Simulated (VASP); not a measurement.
Input:

```
CELL_PARAMETERS angstrom
      3.02593     0.00000     0.00000
     -1.51296     2.62053     0.00000
      0.00000     0.00000     3.22877
ATOMIC_POSITIONS crystal
  Ti 0.00766 0.00190 0.00025
  B  0.32625 0.66338 0.50323
  B  0.66609 0.33472 0.49652
```

These are PBE GGA, VASP's PBE PAW potentials (set 64) (plane waves; VASP 6.6.1) values and carry that method's errors. Settings: 400 eV cut-off, 8×8×7 Γ-centred mesh, Fermi-Dirac smearing of 0.050 eV, potentials Ti_sv B.

At this cut-off the stress carries a Pulay error, which pulls relaxed volumes low.

Task: Which forces act on the atoms, in eV/Å?

Result: 
```tsv
atom	Fx	Fy	Fz
Ti1	-0.436	-0.105	-0.017
B2	0.429	0.249	-0.127
B3	0.007	-0.144	0.144
```

Task: Give the stress tensor in GPa (positive for a compressed cell).

Result: 
```
 1.86   0.30   0.01
 0.30   1.29   0.00
 0.01   0.00  -0.85
```
The pressure is its mean diagonal, 0.77 GPa.

The structure comes from a computed database's TiB2 entry; how it stands against other phases isn't given here. The cell was not relaxed at this level, atoms are displaced from their ideal sites.
